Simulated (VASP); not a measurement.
Output of a VASP run:

OSZICAR:
```
       N       E                     dE             d eps       ncg     rms          rms(c)
DAV:   1     0.417256773344E+02    0.41726E+02   -0.64950E+03   400   0.133E+03
DAV:   2    -0.723417863565E+01   -0.48960E+02   -0.46871E+02   504   0.214E+02
DAV:   3    -0.129730245038E+02   -0.57388E+01   -0.57176E+01   690   0.607E+01
DAV:   4    -0.132862707324E+02   -0.31325E+00   -0.31247E+00   598   0.137E+01
DAV:   5    -0.132898578733E+02   -0.35871E-02   -0.35866E-02   588   0.163E+00    0.431E+00
DAV:   6    -0.129924317911E+02    0.29743E+00   -0.58863E-01   432   0.352E+00    0.326E+00
DAV:   7    -0.129576688617E+02    0.34763E-01   -0.18015E-01   576   0.203E+00    0.183E+00
DAV:   8    -0.129566598702E+02    0.10090E-02   -0.21818E-02   506   0.110E+00    0.578E-01
DAV:   9    -0.129561690079E+02    0.49086E-03   -0.18122E-03   512   0.239E-01    0.201E-01
DAV:  10    -0.129562322611E+02   -0.63253E-04   -0.13870E-04   472   0.938E-02    0.567E-02
DAV:  11    -0.129562329266E+02   -0.66552E-06   -0.90052E-06   572   0.300E-02
   1 F= -.11728957E+02 E0= -.11728957E+02  d E =-.117290E+02
```

**OUTCAR**
```
------------------------ aborting loop because EDIFF is reached ----------------------------------------
  FORCE on cell =-STRESS in cart. coord.  units (eV):
  Direction    XX          YY          ZZ          XY          YZ          ZX
  --------------------------------------------------------------------------------------
  Total        1.2175402      1.2175402      1.2175402      0.0000000     -0.0000000      0.0000000
  in kB       49.6033687     49.6033687     49.6033687      0.0000000     -0.0000000      0.0000000
  external PRESSURE =      -0.3966313 kB  Pullay stress =      50.0000000 kB
  volume of cell :       39.33
      direct lattice vectors                 reciprocal lattice vectors
     0.000000000  2.699091319  2.699091319    -0.185247530  0.185247530  0.185247530
     2.699091319  0.000000000  2.699091319     0.185247530 -0.185247530  0.185247530
     2.699091319  2.699091319  0.000000000     0.185247530  0.185247530 -0.185247530
 POSITION                                       TOTAL-FORCE (eV/Angst)
 -----------------------------------------------------------------------------------
      1.34955      1.34955      1.34955        -0.000000      0.000000     -0.000000
      4.04864      4.04864      4.04864        -0.000000     -0.000000      0.000000
      0.00000      0.00000      0.00000         0.000000     -0.000000      0.000000
 -----------------------------------------------------------------------------------
    total drift:                                0.000000     -0.000000      0.000000
  FREE ENERGIE OF THE ION-ELECTRON SYSTEM (eV)
  ---------------------------------------------------
  free  energy   TOTEN  =       -12.9562329266 eV

  energy  without entropy=      -12.9562329266  energy(sigma->0) =      -12.95623293
  enthalpy is  TOTEN    =       -11.7289571767 eV   P V=        1.2272757500

 reached required accuracy - stopping structural energy minimisation
```
(Selected blocks of OUTCAR.)

### POSCAR
```
Li2S
1
   -0.0000000000     2.6990913194     2.6990913194
    2.6990913194    -0.0000000000     2.6990913194
    2.6990913194     2.6990913194    -0.0000000000
Li S
2 1
Direct
  0.2500000000   0.2500000000   0.2500000000
  0.7500000000   0.7500000000   0.7500000000
  0.0000000000   0.0000000000   0.0000000000
```

**Question.** Write an INCAR and KPOINTS that could have produced this output.

**Answer.** This is not unique; one that fits is the input of the run itself, LDA (Ceperley-Alder, Perdew-Zunger), plane waves, VASP's LDA PAW potentials (set 64).

### INCAR
```
# general
SYSTEM  = Li2S
PREC    = Accurate
ENCUT   = 620
LREAL   = .FALSE.
LASPH   = .TRUE.

# electronic loop
EDIFF   = 1E-6
NELM    = 100
ALGO    = Normal

# smearing
ISMEAR  = 0
SIGMA   = 0.05

# ions
IBRION  = 2
NSW     = 40
ISIF    = 3
EDIFFG  = -0.02
PSTRESS = 50

# output
LWAVE   = .FALSE.
LCHARG  = .FALSE.
```

### KPOINTS
```
Automatic mesh
0
Gamma
7 7 7
0 0 0
```

POTCAR, in this order: Li_sv S (LDA.64 set). Program: vasp_std.

The compound is Li2S in the antifluorite structure. It was relaxed first under an external pressure of 5 GPa.
